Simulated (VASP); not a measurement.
# Li3ClO in VASP: further runs, part 2 of 2

VASP 6.6.1. Earlier steps stand in the parts before.

### Step 5. Single point, PBE

Contents of INCAR:

```
SYSTEM = Li3ClO
PREC = Accurate
ENCUT = 650
EDIFF = 1E-6
ISMEAR = -1
SIGMA = 0.1241
LREAL = .FALSE.
LASPH = .TRUE.
NELM = 120
ALGO = Normal
ISIF = 2
LWAVE = .FALSE.
LCHARG = .TRUE.
GGA = PE
LELF = .TRUE.
LVHAR = .TRUE.
ISYM = 0
NBANDS = 60
GGA_COMPAT = .FALSE.
```

Contents of KPOINTS:

```
Automatic mesh
0
G
  1 1 1
  0 0 0
```

Contents of POSCAR:

```
Li3ClO
1.0
    6.1520850000     -0.0448230000      0.0552540000
   -0.0448230000      6.4475270000      0.0285950000
    0.0552540000      0.0285950000      6.3951030000
Li Cl O
12 4 4
Direct
    0.8182404790      0.6022613486      0.6633218069
    0.5925505639      0.8257654281      0.4546249605
    0.4573799361      0.3631293465      0.4558095851
    0.4170129538      0.2399123487      0.0911147284
    1.0652865587      0.4832574744      0.0205883954
    0.4830783352      0.7763140636      0.0488244347
    0.0721856380      0.2305152113      0.6905238074
    0.0891059123      0.8176166301      0.7616260120
    0.6899345558      0.3756757096      0.1164418945
    0.8884981165     -0.0496936464      0.2592508541
    0.7423970495      0.0558312018      0.8351208886
    0.1969237440      0.7265404768      0.4497070259
    0.1553757067      0.8683578739      0.0734942310
    0.3642459050      0.5550220410      0.7577548167
    0.0766562403      0.3829844471      0.3269592368
    0.4204491446      0.0887471932      0.6439540969
    0.6190289694      0.5964804176      0.2650161875
    0.6110320611      0.0375030543      0.1109751688
    0.8809318490      0.3583577548      0.8555589725
    0.9160197550      0.8756573759      0.5646504555
```

Potentials or basis: VASP PAW PBE potentials, release 64 (Li_sv, Cl, O).

Command:

```
$ cat potpaw_PBE.64/Li_sv/POTCAR potpaw_PBE.64/Cl/POTCAR potpaw_PBE.64/O/POTCAR > POTCAR
$ mpirun -np 1 vasp_gam > vasp.out
```

OUTCAR:

```text
SYSTEM = Li3ClO
   PREC = Accurate
   ENCUT = 650
   EDIFF = 1E-6
   ISMEAR = -1
   LREAL = .FALSE.
   LASPH = .TRUE.
   NELM = 120
   ISIF = 2
   GGA = PE
   ISYM = 0

 ion  position               nearest neighbor table
   1  0.818  0.602  0.663-  20 1.95  19 2.03   8 2.26   2 2.42
   2  0.593  0.826  0.455-  17 1.93  20 2.14  10 2.32  16 2.35   1 2.42  12 2.51
   3  0.457  0.363  0.456-  16 2.14  17 2.15  14 2.37   4 2.49  15 2.50   9 2.58
   4  0.417  0.240  0.091-  18 1.79   9 1.89   3 2.49
   5  0.065  0.483  0.021-  19 1.76  15 2.06   9 2.47  14 2.51  13 2.56
   6  0.483  0.776  0.049-  18 1.90  17 2.00  13 2.11  14 2.47
   7  0.072  0.231  0.691-  19 1.78  16 2.36  11 2.47  15 2.52
   8  0.089  0.818  0.762-  20 1.71  13 2.07  12 2.18   1 2.26  14 2.41
   9  0.690  0.376  0.116-  17 1.77   4 1.89  19 2.03  18 2.23   5 2.47   3 2.58
  10  0.888  0.950  0.259-  20 2.02  18 2.05  13 2.09   2 2.32
  11  0.742  0.056  0.835-  18 1.93  19 2.12  16 2.36   7 2.47
  12  0.197  0.727  0.450-  20 2.11   8 2.18  15 2.46  14 2.50   2 2.51  13 2.58
  13  0.155  0.868  0.073-   8 2.07  10 2.09   6 2.11   5 2.56  12 2.58
  14  0.364  0.555  0.758-   3 2.37   8 2.41   6 2.47  12 2.50   5 2.51
  15  0.077  0.383  0.327-   5 2.06  12 2.46   3 2.50   7 2.52
  16  0.420  0.089  0.644-   3 2.14   2 2.35   7 2.36  11 2.36
  17  0.619  0.596  0.265-   9 1.77   2 1.93   6 2.00   3 2.15
  18  0.611  0.038  0.111-   4 1.79   6 1.90  11 1.93  10 2.05   9 2.23
  19  0.881  0.358  0.856-   5 1.76   7 1.78   9 2.03   1 2.03  11 2.12
  20  0.916  0.876  0.565-   8 1.71   1 1.95  10 2.02  12 2.11   2 2.14

IMPORTANT INFORMATION: All symmetrisations will be switched off!
NOSYMM: (Re-)initialisation of all symmetry stuff for point group C_1.

----------------------------------------------------------------------------------------

                                     Primitive cell

  volume of cell :     253.6288

  direct lattice vectors                    reciprocal lattice vectors
     6.152085000 -0.044823000  0.055254000     0.162567459  0.001136416 -0.001409672
    -0.044823000  6.447527000  0.028595000     0.001136416  0.155109246 -0.000703373
     0.055254000  0.028595000  6.395103000    -0.001409672 -0.000703373  0.156384972

  length of vectors
[... 124 lines left out ...]
   LRPA    =     F    only Hartree local field effects (RPA)
 non-spin polarized calculation
  energy-cutoff  :      650.00
  volume of cell :      253.63
 maximum number of plane-waves:      4774
 NGX is ok and might be reduce to    50
   NGX = 25   NGY = 27   NGZ = 27

 number of electron      87.9999997 magnetization

 Free energy of the ion-electron system (eV)
  ---------------------------------------------------
  ext. energy  EPLUGINS =         0.00000000
  ---------------------------------------------------
  free energy    TOTEN  =       -79.86689062 eV

  energy without entropy =      -79.86684266  energy(sigma->0) =      -79.86686664

 E-fermi :   3.6730     XC(G=0):  -8.7550

 val. band max:        2.1952170061   @ k =   0.0000   0.0000   0.0000
 cond. band min:       5.1386848815   @ k =   0.0000   0.0000   0.0000
 fundamental gap:      2.9434678754
 Fermi energy:         3.6729671936

 k-point     1 :       0.0000    0.0000    0.0000
  band No.  band energies     occupation
      1     -44.0560      2.00000
      2     -43.6351      2.00000
      3     -43.1595      2.00000
      4     -42.9046      2.00000
      5     -42.6120      2.00000
      6     -42.4447      2.00000
[... 48 lines left out ...]
     55       8.9473      0.00000
     56       9.5160      0.00000
 [bands above 56 left out]

------------------------ aborting loop because EDIFF is reached ----------------------------------------

  FORCE on cell =-STRESS in cart. coord.  units (eV):
  Direction    XX          YY          ZZ          XY          YZ          ZX
  --------------------------------------------------------------------------------------
  -------------------------------------------------------------------------------------
  Total        9.3807753     -1.0024262      5.0186937      0.5970029     -0.0845192     -0.1428204
  in kB       59.2585244     -6.3323444     31.7031771      3.7712777     -0.5339095     -0.9021990
  external PRESSURE =      28.2097857 kB  Pullay stress =       0.0000000 kB

 VOLUME and BASIS-vectors are now :
 -----------------------------------------------------------------------------
  energy-cutoff  :      650.00
  volume of cell :      253.63
      direct lattice vectors                 reciprocal lattice vectors
     6.152085000 -0.044823000  0.055254000     0.162567459  0.001136416 -0.001409672
    -0.044823000  6.447527000  0.028595000     0.001136416  0.155109246 -0.000703373
     0.055254000  0.028595000  6.395103000    -0.001409672 -0.000703373  0.156384972

 POSITION                                       TOTAL-FORCE (eV/Angst)
 -----------------------------------------------------------------------------------
      5.04354      3.86539      4.30444        -0.265277     -0.979509     -0.211077
      3.63353      5.31059      2.96373         0.927403      0.101894     -0.868423
      2.82275      2.33382      2.95060         0.496973      1.029169     -0.481916
      2.55978      1.53075      0.61259        -1.094723     -1.084126     -0.358955
      0.38112      3.11348      0.14909        -0.291312      0.506855     -0.779863
      2.93984      4.98505      0.36113         1.512066     -0.051799      0.877427
[... 12 lines left out ...]
      5.45078      2.29550      5.53031        -0.510986      0.248925     -0.414316
      5.62738      5.62091      3.68665        -0.373284     -0.685334      0.113829
 -----------------------------------------------------------------------------------
    total drift:                               -0.000788      0.000382      0.001862

  FREE ENERGIE OF THE ION-ELECTRON SYSTEM (eV)
  ---------------------------------------------------
  free  energy   TOTEN  =       -79.8668906185 eV

  energy  without entropy=      -79.8668426628  energy(sigma->0) =      -79.86686664
```

OSZICAR:

```text
N       E                     dE             d eps       ncg     rms          rms(c)
DAV:   1     0.111263444923E+04    0.11126E+04   -0.52061E+04   120   0.192E+03
DAV:   2     0.503574132935E+02   -0.10623E+04   -0.10011E+04   148   0.494E+02
DAV:   3    -0.736566850798E+02   -0.12401E+03   -0.12292E+03   152   0.146E+02
DAV:   4    -0.930108504274E+02   -0.19354E+02   -0.19190E+02   232   0.468E+01
DAV:   5    -0.949817817497E+02   -0.19709E+01   -0.19697E+01   200   0.143E+01    0.198E+01
DAV:   6    -0.803465185334E+02    0.14635E+02   -0.52252E+01   136   0.279E+01    0.867E+00
DAV:   7    -0.803191196781E+02    0.27399E-01   -0.77981E+00   184   0.872E+00    0.545E+00
DAV:   8    -0.799874534618E+02    0.33167E+00   -0.21473E+00   136   0.576E+00    0.207E+00
DAV:   9    -0.798478650715E+02    0.13959E+00   -0.53754E-01   152   0.362E+00    0.692E-01
DAV:  10    -0.798628225746E+02   -0.14958E-01   -0.11938E-01   168   0.121E+00    0.364E-01
DAV:  11    -0.798663045991E+02   -0.34820E-02   -0.15617E-02   168   0.470E-01    0.178E-01
DAV:  12    -0.798667965331E+02   -0.49193E-03   -0.34949E-03   168   0.224E-01    0.795E-02
DAV:  13    -0.798668621696E+02   -0.65637E-04   -0.87181E-04   160   0.109E-01    0.335E-02
DAV:  14    -0.798668863407E+02   -0.24171E-04   -0.13569E-04   184   0.470E-02    0.149E-02
DAV:  15    -0.798668880283E+02   -0.16876E-05   -0.20329E-05   176   0.184E-02    0.811E-03
DAV:  16    -0.798668901280E+02   -0.20997E-05   -0.59381E-06   128   0.958E-03    0.302E-03
DAV:  17    -0.798668906185E+02   -0.49057E-06   -0.13395E-06   120   0.561E-03
   1 F= -.79866891E+02 E0= -.79866867E+02  d E =-.479557E-04
```

It took 62 s on 1 thread of Intel Xeon (Emerald Rapids), shared host; peak memory 0.38 GiB.

What came out:

```yaml
Free_energy: -79.8669 eV
Pressure: 2.8 GPa
Largest_force: 2.225 eV/Å
```

Forces in eV/Å, atoms in the order of the input:
```
Li  -0.265 -0.980 -0.211
Li   0.927  0.102 -0.868
Li   0.497  1.029 -0.482
Li  -1.095 -1.084 -0.359
Li  -0.291  0.507 -0.780
Li   1.512 -0.052  0.877
Li  -0.284 -0.009 -0.551
Li   0.523  0.380  0.261
Li   2.134 -0.179 -0.602
Li  -1.602  0.467  0.492
Li   0.071  0.788  0.421
Li  -0.615 -0.011 -0.831
Cl  -0.325  0.050  0.625
Cl   0.047  0.535  0.242
Cl   0.809 -0.786  1.180
Cl  -0.375 -0.938 -0.349
O   -1.609 -0.317  0.918
O    0.824  0.933  0.316
O   -0.511  0.249 -0.414
O   -0.373 -0.685  0.114
```

Levels at points of the mesh, in eV from the Fermi level:
```tsv
k point	band 40	band 41	band 42	band 43	band 44	band 45	band 46	band 47	band 48	band 49
(0.00, 0.00, 0.00)	-2.26	-2.07	-1.90	-1.83	-1.48	1.47	2.93	3.47	3.74	3.94
```

Caveat: the k points lie up to 1.02 Å⁻¹ apart, too coarse for converged energies, forces and pressures; the atoms stand as in a frame of molecular dynamics.

### Step 6. Overview

```tsv
cell	smearing	pressure (GPa)	largest force (eV/Å)
as given, atomic positions A	fermi-dirac 0.2232 eV	9.2	6.89
as given, atomic positions B	fermi-dirac 0.1241 eV	5.4	3.53
as given, atomic positions C	fermi-dirac 0.3102 eV	5.0	3.48
as given, atomic positions D	fermi-dirac 0.1241 eV	2.8	2.22
```

Alike in all rows: task single point; level PBE; potentials or basis VASP PAW PBE potentials, release 64 (Li_sv, Cl, O); no spin polarisation; k mesh 1 × 1 × 1; cutoff (eV) 650.

Caveats: all runs use coarse meshes; the atoms stand as in a frame of molecular dynamics; atoms lie so close that the PAW spheres overlap strongly, which falsifies energies and pressures (at least some runs); so wide a smearing shifts energies and pressures (at least some runs).

Absolute energies hang on the potentials; compare differences alone.
